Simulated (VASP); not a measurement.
All values below come from PBE0 hybrid, VASP's PBE PAW potentials (set 64) (plane waves; VASP).

A VASP calculation is set up with these files.

INCAR:
```
SYSTEM = InP
PREC = Accurate; ENCUT = 520; LREAL = .FALSE.
LASPH = .TRUE.; ISYM = 3
EDIFF = 1E-6; NELM = 60; ALGO = Normal
LMAXMIX = 4
ISMEAR = 0; SIGMA = 0.05
GGA = PE; LHFCALC = .TRUE.; AEXX = 0.25
HFRCUT = -1; PRECFOCK = Fast
ISIF = 2
LWAVE = .FALSE.; LCHARG = .FALSE.
```

File POSCAR:
```
InP
1
    0.0000000000     2.9787197880     2.9787197880
    2.9787197880     0.0000000000     2.9787197880
    2.9787197880     2.9787197880     0.0000000000
In P
1 1
Direct
  0.0000000000   0.0000000000   0.0000000000
  0.2500000000   0.2500000000   0.2500000000
```

KPOINTS:
```
Regular mesh
0
G
  6 6 6
```

**KPOINTS_OPT**
```
named points and PBE's band edges
7
Reciprocal
  0.000000   0.000000   0.000000 1 ! GAMMA
 -0.500000  -0.500000   0.000000 1 ! X
  0.000000   0.000000   0.500000 1 ! L
 -0.500000  -0.250000   0.250000 1 ! W
 -0.375000   0.000000   0.375000 1 ! K
 -0.375000  -0.375000   0.250000 1 ! U
 -0.035710  -0.035710   0.000000 1 ! near an edge
```

POTCAR, in this order: In_d P (PBE.64 set). Program: vasp_std. Read from the step before: WAVECAR.

Output

### OSZICAR
```
       N       E                     dE             d eps       ncg     rms          rms(c)
DAV:   1    -0.108581039727E+02   -0.10858E+02   -0.40456E-01   523   0.890E+00    0.365E+00
DAV:   2    -0.108687559579E+02   -0.10652E-01   -0.41632E-02   597   0.159E+00    0.407E+00
DAV:   3    -0.108686183520E+02    0.13761E-03   -0.14966E-03   547   0.541E-01    0.273E+00
DAV:   4    -0.108684229389E+02    0.19541E-03   -0.26256E-04   605   0.212E-01    0.177E+00
DAV:   5    -0.108683729724E+02    0.49966E-04   -0.69992E-05   530   0.947E-02    0.109E+00
DAV:   6    -0.108683619226E+02    0.11050E-04   -0.19702E-05   509   0.491E-02    0.676E-01
DAV:   7    -0.108683580483E+02    0.38744E-05   -0.32674E-06   466   0.237E-02    0.416E-01
DAV:   8    -0.108683567127E+02    0.13356E-05   -0.10021E-06   298   0.122E-02    0.251E-01
DAV:   9    -0.108683564225E+02    0.29021E-06   -0.69565E-07   276   0.842E-03
   1 F= -.10868356E+02 E0= -.10868356E+02  d E =-.853086E-12
       N       E                     dE             ncg
```

### OUTCAR
```
------------------------ aborting loop because EDIFF is reached ----------------------------------------
  FORCE on cell =-STRESS in cart. coord.  units (eV):
  Direction    XX          YY          ZZ          XY          YZ          ZX
  --------------------------------------------------------------------------------------
  Total       -0.7411377     -0.7411377     -0.7411377      0.0000000      0.0000000      0.0000000
  in kB      -22.4641777    -22.4641777    -22.4641777      0.0000000      0.0000000      0.0000000
  external PRESSURE =     -22.4641777 kB  Pullay stress =       0.0000000 kB
  volume of cell :       52.86
      direct lattice vectors                 reciprocal lattice vectors
     0.000000000  2.978719788  2.978719788    -0.167857347  0.167857347  0.167857347
     2.978719788  0.000000000  2.978719788     0.167857347 -0.167857347  0.167857347
     2.978719788  2.978719788  0.000000000     0.167857347  0.167857347 -0.167857347
  FREE ENERGIE OF THE ION-ELECTRON SYSTEM (eV)
  ---------------------------------------------------
  free  energy   TOTEN  =       -10.8683564225 eV

  energy  without entropy=      -10.8683564225  energy(sigma->0) =      -10.86835642

  exchange ACFDT corr.  =         0.00000000  see jH, gK, PRB 81, 115126
```
(Selected blocks of OUTCAR.)

The compound is InP in the zinc blende structure. Its cell was relaxed with PBE first, not with PBE0, so a pressure remains here.
